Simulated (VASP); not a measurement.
# AlBP2 (P-4m2) in VASP: single point with PBE

Aim: the single point of AlBP2 with PBE.

All numbers are computed with VASP 6.6.1; they aren't measurements. Logs are shortened: lines on timing, memory, paths and dates and some standing lists are left out, and cuts for length are marked.

**1. The cell of the first run**

Symmetry: P-4m2, No. 115, tetragonal system. The conventional cell has a = 3.492 Å, b = 3.492 Å, c = 5.214 Å, α = 90.00°, β = 90.00°, γ = 90.00°. B (site symmetry -4m2) has 4 P at 2.06 Å within 2.7 Å. Within 2.7 Å of P (site symmetry 2mm) lie 2 B at 2.06 Å and 2 Al at 2.31 Å. Within 3.1 Å of Al (site symmetry -4m2) lie 4 P at 2.31 Å.

**2. Single point, PBE**

INCAR reads:

```
SYSTEM = AlBP2
PREC = Accurate
ENCUT = 520
EDIFF = 1E-6
ISMEAR = 0
SIGMA = 0.01
LREAL = .FALSE.
LASPH = .TRUE.
NELM = 60
ALGO = Normal
ISIF = 2
LWAVE = .FALSE.
LCHARG = .TRUE.
GGA = PE
LELF = .TRUE.
LVHAR = .TRUE.
NBANDS = 16
```

KPOINTS reads:

```
Automatic mesh
0
G
  4 4 4
  0 0 0
```

POSCAR reads:

```
AlBP2
1.0
    3.4921110810      0.0000000000      0.0000000000
    0.0000000000      3.4921110810      0.0000000000
    0.0000000000      0.0000000000      5.2135754130
B P Al
1 2 1
Direct
    0.0000000000      0.0000000000      0.0000000000
    0.0000000000      0.5000000000      0.2091361140
    0.5000000000      0.0000000000      0.7908638860
    0.5000000000      0.5000000000      0.5000000000
```

Potentials or basis: VASP PAW PBE potentials, release 64 (B, P, Al).

On the command line:

```bash
cat potpaw_PBE.64/B/POTCAR potpaw_PBE.64/P/POTCAR potpaw_PBE.64/Al/POTCAR > POTCAR
mpirun -np 1 vasp_std > vasp.out
```

OUTCAR:

```text
SYSTEM = AlBP2
   PREC = Accurate
   ENCUT = 520
   EDIFF = 1E-6
   ISMEAR = 0
   LREAL = .FALSE.
   LASPH = .TRUE.
   NELM = 60
   ISIF = 2
   GGA = PE

 ion  position               nearest neighbor table
   1  0.000  0.000  0.000-   2 2.06   3 2.06   2 2.06   3 2.06
   2  0.000  0.500  0.209-   1 2.06   1 2.06   4 2.31   4 2.31
   3  0.500  0.000  0.791-   1 2.06   1 2.06   4 2.31   4 2.31
   4  0.500  0.500  0.500-   2 2.31   3 2.31   3 2.31   2 2.31

  LATTYP: Found a simple tetragonal cell.
 ALAT       =     3.4921110810
 C/A-ratio  =     1.4929580681

  Lattice vectors:

 A1 = (   3.4921110810,   0.0000000000,   0.0000000000)
 A2 = (   0.0000000000,   3.4921110810,   0.0000000000)
 A3 = (   0.0000000000,   0.0000000000,   5.2135754130)

Analysis of symmetry for initial positions (statically):
=====================================================================
 Subroutine PRICEL returns:
 Original cell was already a primitive cell.

 Routine SETGRP: Setting up the symmetry group for a
 simple tetragonal supercell.

 Subroutine GETGRP returns: Found  8 space group operations
 (whereof  8 operations were pure point group operations)
 out of a pool of 16 trial point group operations.

The static configuration has the point symmetry D_2d.

Analysis of symmetry for dynamics (positions and initial velocities):
=====================================================================
 Subroutine PRICEL returns:
 Original cell was already a primitive cell.

 Routine SETGRP: Setting up the symmetry group for a
 simple tetragonal supercell.

 Subroutine GETGRP returns: Found  8 space group operations
 (whereof  8 operations were pure point group operations)
 out of a pool of 16 trial point group operations.

The dynamic configuration has the point symmetry D_2d.

 Subroutine INISYM returns: Found  8 space group operations
 (whereof  8 operations are pure point group operations),
 and found     1 'primitive' translations

----------------------------------------------------------------------------------------

                                     Primitive cell

  volume of cell :      63.5787

  direct lattice vectors                    reciprocal lattice vectors
     3.492111081  0.000000000  0.000000000     0.286359734  0.000000000  0.000000000
     0.000000000  3.492111081  0.000000000     0.000000000  0.286359734  0.000000000
     0.000000000  0.000000000  5.213575413     0.000000000  0.000000000  0.191806950

  length of vectors
     3.492111081  3.492111081  5.213575413     0.286359734  0.286359734  0.191806950

  position of ions in fractional coordinates (direct lattice)
     0.000000000  0.000000000  0.000000000
     0.000000000  0.500000000  0.209136114
     0.500000000  0.000000000  0.790863886
     0.500000000  0.500000000  0.500000000

  ion indices of the primitive-cell ions
   primitive index   ion index
                 1           1
                 2           2
                 3           3
                 4           4

----------------------------------------------------------------------------------------

 KPOINTS: Automatic mesh

Automatic generation of k-mesh.
 Grid dimensions read from file:
 generate k-points for:    4    4    4

 Generating k-lattice:

  Cartesian coordinates                     Fractional coordinates (reciprocal lattice)
     0.071589933  0.000000000  0.000000000     0.250000000  0.000000000  0.000000000
     0.000000000  0.071589933  0.000000000     0.000000000  0.250000000  0.000000000
     0.000000000  0.000000000  0.047951738     0.000000000  0.000000000  0.250000000

  Length of vectors
     0.071589933  0.071589933  0.047951738

  Shift w.r.t. Gamma in fractional coordinates (k-lattice)
     0.000000000  0.000000000  0.000000000

 Subroutine IBZKPT returns following result:
 ===========================================

 Found     18 irreducible k-points:

 Following reciprocal coordinates:
            Coordinates               Weight
  0.000000  0.000000  0.000000      1.000000
  0.250000  0.000000  0.000000      4.000000
  0.500000  0.000000  0.000000      2.000000
  0.250000  0.250000  0.000000      4.000000
  0.500000  0.250000  0.000000      4.000000
  0.500000  0.500000  0.000000      1.000000
[... 10 lines left out ...]
  0.500000  0.250000  0.500000      4.000000
  0.500000  0.500000  0.500000      1.000000
   k-points           NKPTS =     18   k-points in BZ     NKDIM =     18   number of bands    NBANDS=     16
   number of dos      NEDOS =    301   number of ions     NIONS =      4
   total plane-waves  NPLWV =  31360
   dimension x,y,z NGX =    28 NGY =   28 NGZ =   40
   dimension x,y,z NGXF=    56 NGYF=   56 NGZF=   80
   ions per type =               1   2   1
   NGX,Y,Z   is equivalent  to a cutoff of  13.33, 13.33, 12.75 a.u.
   NGXF,Y,Z  is equivalent  to a cutoff of  26.66, 26.66, 25.51 a.u.
 SYSTEM =  AlBP2
   PREC   = accura    normal or accurate (medium, high low for compatibility)
   ISTART =      0    job   : 0-new  1-cont  2-samecut
   ICHARG =      2    charge: 1-file 2-atom 10-const
   ISPIN  =      1    spin polarized calculation?
   LNONCOLLINEAR =      F non collinear calculations
   LSORBIT =      F    spin-orbit coupling
   LASPH  =      T    aspherical Exc in radial PAW
   ENCUT  =  520.0 eV  38.22 Ry    6.18 a.u.   6.49  6.49  9.69*2*pi/ulx,y,z
   NELM   =     60;   NELMIN=  2; NELMDL= -5     # of ELM steps
   EDIFF  = 0.1E-05   stopping-criterion for ELM
   LREAL  =      F    real-space projection
   EDIFFG = 0.1E-04   stopping-criterion for IOM
   NSW    =      0    number of steps for IOM
   IBRION =     -1    ionic relax: 0-MD 1-quasi-New 2-CG
   NFREE  =      0    steps in history (QN), initial steepest desc. (CG)
   ISIF   =      2    stress and relaxation
   ISYM   =      2    0-nonsym 1-usesym 2-fastsym
   POTIM  = 0.5000    time-step for ionic-motion
   TEBEG  =    0.0;   TEEND  =   0.0 temperature during run
   PSTRESS=    0.0 pullay stress
   NELECT =      16.0000    total number of electrons
   NUPDOWN=      -1.0000    fix difference up-down
   EMIN   =  10.00;   EMAX   =-10.00  energy-range for DOS
   EFERMI =   0.00;   METHOD = LEGACY
   ISMEAR =     0;   SIGMA  =   0.01  broadening in eV -4-tet -1-fermi 0-gaus
   EFERMI_NEDOS =   21; number of points for ismear=-14 and -15
   IALGO  =     38    algorithm
   IMIX   =      4    mixing-type and parameters
     AMIX     =   0.40;   BMIX     =  1.00
     AMIX_MAG =   1.60;   BMIX_MAG =  1.00
  volume/ion in A,a.u.               =      15.89       107.26
  Fermi-wavevector in a.u.,A,eV,Ry     =   1.033580  1.953184 14.534945  1.068288
  Thomas-Fermi vector in A             =   2.167834
   LORBIT       =      0    0 simple, 1 ext, 2 COOP (PROOUT), +10 PAW based schemes
   GGA     = PE    functional components
   LHFCALC =     F    Hartree Fock is set to
   AEXX    =    0.0000 exact exchange contribution
   IVDW    =     0    specifies the selected vdW correction
   LEPSILON=     F    determine dielectric tensor
   LRPA    =     F    only Hartree local field effects (RPA)
 non-spin polarized calculation
 Gauss-broadening in eV      SIGMA  =   0.01
  energy-cutoff  :      520.00
  volume of cell :       63.58
 maximum number of plane-waves:      1771
 NGX is ok and might be reduce to    28
   NGX = 13   NGY = 13   NGZ = 19

 number of electron      15.9999999 magnetization

 Free energy of the ion-electron system (eV)
  ---------------------------------------------------
  ext. energy  EPLUGINS =         0.00000000
  ---------------------------------------------------
  free energy    TOTEN  =       -22.14392698 eV

  energy without entropy =      -22.14392698  energy(sigma->0) =      -22.14392698

 E-fermi :   6.3931     XC(G=0):  -9.9260

 val. band max:        6.3454568653   @ k =   0.0000   0.0000   0.0000
 cond. band min:       7.1207888365   @ k =   0.0000   0.0000   0.0000
 fundamental gap:      0.7753319712
 Fermi energy:         6.3931141801

 k-point     1 :       0.0000    0.0000    0.0000
  band No.  band energies     occupation
      1      -7.4955      2.00000
      2      -4.0230      2.00000
      3      -1.1084      2.00000
      4       2.6416      2.00000
      5       2.6416      2.00000
      6       5.7912      2.00000
[... 8 lines left out ...]
     15      14.8638      0.00000
     16      16.2549      0.00000

 k-point     2 :       0.2500    0.0000    0.0000
  band No.  band energies     occupation
      1      -6.8988      2.00000
      2      -4.0059      2.00000
      3      -0.7887      2.00000
      4       0.9059      2.00000
      5       3.0557      2.00000
      6       3.5067      2.00000
[... 8 lines left out ...]
     15      14.3263      0.00000
     16      15.3220      0.00000

 k-point     3 :       0.5000    0.0000    0.0000
  band No.  band energies     occupation
      1      -5.5192      2.00000
      2      -5.0469      2.00000
      3      -0.3411      2.00000
      4       1.2116      2.00000
      5       1.4661      2.00000
      6       2.2631      2.00000
[... 8 lines left out ...]
     15      13.9030      0.00000
     16      14.0934      0.00000

 k-point     4 :       0.2500    0.2500    0.0000
  band No.  band energies     occupation
      1      -6.3111      2.00000
      2      -3.8312      2.00000
      3      -0.7045      2.00000
      4       1.3080      2.00000
      5       1.4812      2.00000
      6       2.9762      2.00000
[... 8 lines left out ...]
     15      12.7419      0.00000
     16      14.3733      0.00000
[... 210 lines left out ...]
 k-point    16 :       0.2500    0.2500    0.5000
  band No.  band energies     occupation
      1      -5.8536      2.00000
      2      -4.6898      2.00000
      3       0.0248      2.00000
      4       0.3876      2.00000
      5       1.9959      2.00000
      6       2.4551      2.00000
[... 8 lines left out ...]
     15      13.0772      0.00000
     16      14.4924      0.00000

 k-point    17 :       0.5000    0.2500    0.5000
  band No.  band energies     occupation
      1      -4.8102      2.00000
      2      -4.4091      2.00000
      3      -1.2373      2.00000
      4      -0.2502      2.00000
      5       1.6439      2.00000
      6       3.1542      2.00000
[... 8 lines left out ...]
     15      13.9500      0.00000
     16      14.3828      0.00000

 k-point    18 :       0.5000    0.5000    0.5000
  band No.  band energies     occupation
      1      -3.8342      2.00000
      2      -3.8342      2.00000
      3      -1.9122      2.00000
      4       1.0438      2.00000
      5       1.5578      2.00000
      6       1.6451      2.00000
[... 8 lines left out ...]
     15      12.0980      0.00000
     16      12.1551      0.00000

------------------------ aborting loop because EDIFF is reached ----------------------------------------

  FORCE on cell =-STRESS in cart. coord.  units (eV):
  Direction    XX          YY          ZZ          XY          YZ          ZX
  --------------------------------------------------------------------------------------
  -------------------------------------------------------------------------------------
  Total        0.6643797      0.6643797      0.2767476      0.0000000      0.0000000      0.0000000
  in kB       16.7423030     16.7423030      6.9740125      0.0000000      0.0000000      0.0000000
  external PRESSURE =      13.4862061 kB  Pullay stress =       0.0000000 kB

 VOLUME and BASIS-vectors are now :
 -----------------------------------------------------------------------------
  energy-cutoff  :      520.00
  volume of cell :       63.58
      direct lattice vectors                 reciprocal lattice vectors
     3.492111081  0.000000000  0.000000000     0.286359734  0.000000000  0.000000000
     0.000000000  3.492111081  0.000000000     0.000000000  0.286359734  0.000000000
     0.000000000  0.000000000  5.213575413     0.000000000  0.000000000  0.191806950

 POSITION                                       TOTAL-FORCE (eV/Angst)
 -----------------------------------------------------------------------------------
      0.00000      0.00000      0.00000         0.000000     -0.000000      0.000000
      0.00000      1.74606      1.09035         0.000000      0.000000     -0.184758
      1.74606      0.00000      4.12323        -0.000000      0.000000      0.184758
      1.74606      1.74606      2.60679         0.000000     -0.000000      0.000000
 -----------------------------------------------------------------------------------
    total drift:                               -0.000000      0.000000      0.000000

  FREE ENERGIE OF THE ION-ELECTRON SYSTEM (eV)
  ---------------------------------------------------
  free  energy   TOTEN  =       -22.1439269840 eV

  energy  without entropy=      -22.1439269840  energy(sigma->0) =      -22.14392698
```

It took 28 s on 1 thread of AMD EPYC 7R43 (Zen 3), shared host; peak memory 0.14 GiB.

Results:

```
Free energy            : -22.1439 eV
Pressure               : 1.3 GPa
Largest force          : 0.185 eV/Å
Band gap on the k mesh : 0.78 eV
```

Forces in eV/Å, atoms in the order of the input:
```
B    0.000  0.000  0.000
P    0.000  0.000 -0.185
P    0.000  0.000  0.185
Al   0.000  0.000  0.000
```

Stress tensor (GPa, compression positive):
```
1.67 0.00 0.00
0.00 1.67 0.00
0.00 0.00 0.70
```

Levels at points of the mesh, in eV from the valence-band top:
```csv
k point,band 6,band 7,band 8,band 9,band 10,band 11
"(0.00, 0.00, 0.00)",-0.55,0.00,0.00,0.78,1.07,3.39
"(0.50, 0.00, 0.00)",-4.08,-2.68,-0.65,2.45,3.70,4.30
"(0.50, 0.50, 0.00)",-3.68,-3.68,-2.93,0.93,0.93,1.15
"(0.00, 0.00, 0.50)",-3.44,-0.98,-0.98,1.22,1.64,3.79
"(0.50, 0.00, 0.50)",-1.88,-1.80,-0.55,1.30,2.92,3.29
"(0.50, 0.50, 0.50)",-4.70,-4.43,-4.43,4.03,4.03,4.13
```

Caveat: the k points lie up to 0.45 Å⁻¹ apart. A k mesh can miss the band edges.
